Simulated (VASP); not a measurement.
All values below come from PBE GGA, VASP's PBE PAW potentials (set 64) (plane waves; VASP).

VASP ran on this input.

File KPOINTS:
```
Automatic mesh
0
Gamma
16 16 16
0 0 0
```

INCAR:
```
ALGO  =  Fast
EDIFF  =  1E-5
EDIFFG  =  -0.03
ENCUT  =  450
GGA  =  PE
IBRION  =  2
ISIF  =  2
ISMEAR  =  1
LASPH  =  .True.
LCHARG  =  .False.
LMAXMIX  =  4
LREAL  =  .False.
LWAVE  =  .False.
NELM  =  100
NELMIN  =  4
NSW  =  20
PREC  =  Normal
SIGMA  =  0.1
SYSTEM  =  NbC
```

**POSCAR**
```
NbC
1
   -0.0000000000     2.2413019013     2.2413019013
    2.2413019013    -0.0000000000     2.2413019013
    2.2413019013     2.2413019013    -0.0000000000
Nb C
1 1
Direct
  0.0000000000   0.0000000000   0.0000000000
  0.5000000000   0.5000000000   0.5000000000
```

POTCAR, in this order: Nb_sv C (PBE.64 set). Program: vasp_std.

### Question
What does the run give for the energy per atom (σ→0), band gap (on the k-mesh)?

### Answer

```
Quantity                                                    Result
------------------------  ----------------------------------------
energy per atom (σ→0)                              -10.275 eV/atom
band gap (on the k-mesh)  none (metal, semimetal or under 0.01 eV)
```

**OSZICAR**
```
...
RMM:  16    -0.205489397437E+02   -0.13692E-03   -0.14420E-03  4324   0.214E-01    0.332E-02
RMM:  17    -0.205490464789E+02   -0.10674E-03   -0.10981E-03  4137   0.178E-01    0.538E-03
RMM:  18    -0.205491011743E+02   -0.54695E-04   -0.58081E-04  3818   0.134E-01    0.270E-02
RMM:  19    -0.205491368527E+02   -0.35678E-04   -0.38088E-04  3643   0.984E-02    0.155E-02
RMM:  20    -0.205491582537E+02   -0.21401E-04   -0.22216E-04  3413   0.815E-02    0.108E-02
RMM:  21    -0.205491732372E+02   -0.14983E-04   -0.14967E-04  3194   0.771E-02    0.370E-03
RMM:  22    -0.205491806601E+02   -0.74229E-05   -0.87370E-05  2995   0.618E-02
   1 F= -.20549181E+02 E0= -.20549188E+02  d E =-.205492E+02
```

The compound is NbC in the rock salt structure. It was relaxed first. The electron count is odd and the run is not spin-polarised, which forces a metal.
